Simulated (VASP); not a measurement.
# Mo, surface energy: which settings are enough?

Mo, slab, 19 atoms in the cell. PBE; PAW potentials Mo_sv (PBE set). VASP 6.6.1.

Wanted: surface energy within 0.02 J/m²; top spacing change within 0.8 % of the bulk spacing; face levels within 0.05 eV.

Crystal: Mo, Im-3m; Vacuum (Å): 12; k-point spacing in the plane (1/Å): 0.25; Face: (1 1 1).

Face levels: vacuum level at each face, counted from the Fermi level.

The series start from free planes on each face: 2; EDIFFG: -0.02; SCF threshold EDIFF (eV): 1e-6; ionic algorithm: IBRION 2; LREAL: .FALSE.; Cutoff ENCUT (eV): 320; atomic planes: 11. Each series keeps the choices made before it, and each single choice may use up half of a tolerance. Times cover all steps of a run.

## Free planes on each face

| Free planes on each face | Surface energy (J/m²) | Top spacing change (% of the bulk spacing) | Face levels, largest deviation (eV) | Time (s) |
|---|---|---|---|---|
| 1 | 3.110 | -25.46 | 0.075 | 219 |
| 2 | 3.032 | -17.41 | 0.132 | 162 |
| 3 | 2.963 | -19.75 | 0.001 | 250 |
| all (reference) | 2.959 | -19.88 | 0.000 | 306 |

Chosen: 3, the loosest value from which every tighter one stays within half of the tolerance.

## EDIFFG

| EDIFFG | Surface energy (J/m²) | Top spacing change (% of the bulk spacing) | Face levels, largest deviation (eV) | Time (s) |
|---|---|---|---|---|
| -0.1 | 2.964 | -19.15 | 0.007 | 216 |
| -0.05 | 2.964 | -19.15 | 0.007 | 207 |
| -0.02 | 2.963 | -19.75 | 0.000 | 250 |
| -0.01 | 2.963 | -19.60 | 0.001 | 230 |
| -0.005 (reference) | 2.963 | -19.60 | 0.000 | 239 |

Chosen: -0.02.

## SCF threshold EDIFF (eV)

| SCF threshold EDIFF (eV) | Surface energy (J/m²) | Top spacing change (% of the bulk spacing) | Face levels, largest deviation (eV) | Time (s) |
|---|---|---|---|---|
| 0.0001 | 2.963 | -19.71 | 0.006 | 163 |
| 1e-5 | 2.963 | -19.63 | 0.001 | 193 |
| 1e-6 | 2.963 | -19.75 | 0.000 | 250 |
| 1e-7 (reference) | 2.963 | -19.75 | 0.000 | 251 |

Chosen: 0.0001.

## Ionic algorithm

| Ionic algorithm | Surface energy (J/m²) | Top spacing change (% of the bulk spacing) | Face levels, largest deviation (eV) | Time (s) |
|---|---|---|---|---|
| IBRION 2 | 2.963 | -19.71 | 0.000 | 163 |
| IBRION 1 | 2.963 | -19.68 | 0.002 | 122 |
| IBRION 1, MAXMIX 40 | 2.963 | -19.61 | 0.002 | 118 |
| IBRION 2, POTIM 0.2 | 2.963 | -19.57 | 0.005 | 259 |
| IBRION 3 | 2.963 | -19.47 | 0.003 | 236 |

Chosen: IBRION 1, MAXMIX 40; it saves 44.2 s of 163, less than 30 %.

## LREAL

| LREAL | Surface energy (J/m²) | Top spacing change (% of the bulk spacing) | Face levels, largest deviation (eV) | Time (s) |
|---|---|---|---|---|
| .FALSE. | 2.963 | -19.61 | 0.000 | 118 |
| Auto | 1.336 | -19.61 | 0.000 | 171 |

Chosen: .FALSE.; no other choice that stays within half of the tolerance saves 30 % of the time.

## Cutoff ENCUT (eV)

| Cutoff ENCUT (eV) | Surface energy (J/m²) | Top spacing change (% of the bulk spacing) | Face levels, largest deviation (eV) | Time (s) |
|---|---|---|---|---|
| 240 | 2.969 | -19.54 | 0.000 | 82 |
| 280 | 2.962 | -19.59 | 0.001 | 79 |
| 320 | 2.963 | -19.61 | 0.006 | 118 |
| 370 (reference) | 2.967 | -19.56 | 0.000 | 132 |

Chosen: 240.

## Atomic planes

| Atomic planes | Surface energy (J/m²) | Top spacing change (% of the bulk spacing) | Face levels, largest deviation (eV) | Time (s) |
|---|---|---|---|---|
| 8 | 3.099 | -17.19 | 0.080 | 38 |
| 11 | 2.969 | -19.54 | 0.057 | 82 |
| 14 | 3.014 | -20.63 | 0.049 | 109 |
| 19 (reference) | 2.943 | -19.59 | 0.000 | 168 |

Chosen: 19; the next looser run is off by more than half of the tolerance, so convergence isn't shown beyond this value.

## All choices together

| Input | Surface energy (J/m²) | Top spacing change (% of the bulk spacing) | Face levels, largest deviation (eV) | Time (s) |
|---|---|---|---|---|
| program defaults, thin vacuum, coarse mesh (naive) | 3.156 | -17.23 | 0.142 | 16 |
| chosen settings | 2.943 | -19.59 | 0.002 | 168 |
| reference settings throughout | 2.933 | -19.80 | 0.000 | 1078 |

The chosen settings stay within the tolerance of the reference run, but the reference itself isn't shown to be converged in: atomic planes.

Values of the reference run: Face levels: 3.998, 3.998 eV.

## The input

INCAR.step1:
```
PREC = Accurate ; ENCUT = 240
EDIFF = 1E-4 ; ISMEAR = 1
SIGMA = 0.1 ; LREAL = F
LASPH = T ; ALGO = Normal
NELM = 120 ; LWAVE = F
LCHARG = F ; GGA = PE
KPAR = 8
```

INCAR.step3, as INCAR.step1 but for:
```
+ LVHAR = T
+ LVACPOTAV = T
+ LDIPOL = T
+ IDIPOL = 3
+ DIPOL = 0.5 0.5 0.5
+ IBRION = 1
+ NSW = 80
+ EDIFFG = -0.02
+ ISIF = 2
+ MAXMIX = 40
+ NELMIN = 4
```

KPOINTS.step1:
```
Automatic mesh
0
Gamma
  7 7 58
  0 0 0
```

KPOINTS.step2:
```
Automatic mesh
0
Gamma
  7 7 1
  0 0 0
```

POSCAR.step1:
```
Mo
1.0
    4.4652838214      0.0000000000      0.0000000000
   -2.2326419107      3.8670492245      0.0000000000
    2.2326419107      1.2890164082      0.9114722433
Mo
1
Direct
    0.0000000000      0.0000000000      0.0000000000
```

POSCAR.step2:
```
Mo
1.0
    4.4652838214      0.0000000000      0.0000000000
   -2.2326419107      3.8670492245      0.0000000000
    0.0000000000      0.0000000000     28.4065003771
Mo
19
Direct
    0.3333333333      0.1666666667      0.2112192604
    0.0000000000      0.5000000000      0.2433060092
    0.6666666667      0.8333333333      0.2753927580
    0.3333333334      0.1666666667      0.3074795069
    0.0000000001      0.5000000000      0.3395662557
    0.6666666667      0.8333333333      0.3716530046
    0.3333333334      0.1666666667      0.4037397534
    0.0000000001      0.5000000000      0.4358265023
    0.6666666668      0.8333333333      0.4679132511
    0.3333333335      0.1666666667      0.5000000000
    0.0000000002      0.5000000000      0.5320867489
    0.6666666668      0.8333333333      0.5641734977
    0.3333333335      0.1666666667      0.5962602466
    0.0000000002      0.5000000000      0.6283469954
    0.6666666669      0.8333333333      0.6604337443
    0.3333333336      0.1666666667      0.6925204931
    0.0000000002      0.5000000000      0.7246072420
    0.6666666669      0.8333333333      0.7566939908
    0.3333333336      0.1666666667      0.7887807396
```

POSCAR.step3:
```
Mo
1.0
    4.4652838214      0.0000000000      0.0000000000
   -2.2326419107      3.8670492245      0.0000000000
    0.0000000000      0.0000000000     28.4065003771
Mo
19
Selective dynamics
Direct
    0.3333333333      0.1666666667      0.2112192604  T T T
    0.0000000000      0.5000000000      0.2433060092  T T T
    0.6666666667      0.8333333333      0.2753927580  T T T
    0.3333333334      0.1666666667      0.3074795069  F F F
    0.0000000001      0.5000000000      0.3395662557  F F F
    0.6666666667      0.8333333333      0.3716530046  F F F
    0.3333333334      0.1666666667      0.4037397534  F F F
    0.0000000001      0.5000000000      0.4358265023  F F F
    0.6666666668      0.8333333333      0.4679132511  F F F
    0.3333333335      0.1666666667      0.5000000000  F F F
    0.0000000002      0.5000000000      0.5320867489  F F F
    0.6666666668      0.8333333333      0.5641734977  F F F
    0.3333333335      0.1666666667      0.5962602466  F F F
    0.0000000002      0.5000000000      0.6283469954  F F F
    0.6666666669      0.8333333333      0.6604337443  F F F
    0.3333333336      0.1666666667      0.6925204931  F F F
    0.0000000002      0.5000000000      0.7246072420  T T T
    0.6666666669      0.8333333333      0.7566939908  T T T
    0.3333333336      0.1666666667      0.7887807396  T T T
```

Commands (each step's output is kept before the next begins):
```
cat potpaw_PBE.64/Mo_sv/POTCAR > POTCAR
cp INCAR.step1 INCAR
cp KPOINTS.step1 KPOINTS
cp POSCAR.step1 POSCAR
mpirun -np 8 vasp_std > vasp.out
rm WAVECAR CHG
cp KPOINTS.step2 KPOINTS
cp POSCAR.step2 POSCAR
mpirun -np 8 vasp_std > vasp.out
rm WAVECAR CHG
cp INCAR.step3 INCAR
cp POSCAR.step3 POSCAR
mpirun -np 8 vasp_std > vasp.out
```

Limits: With LREAL = Auto it is the small bulk cell that breaks, not the slab.

The chosen input took VASP 6.6.1 168 s on 8 cores (Intel Xeon 6975P-C (Granite Rapids)), a shared host.

## An input that fails: too few ionic steps

It ends without the result that was asked for.

Changes against the starting input:
```
(step 3)
- NSW = 80
+ NSW = 2
```
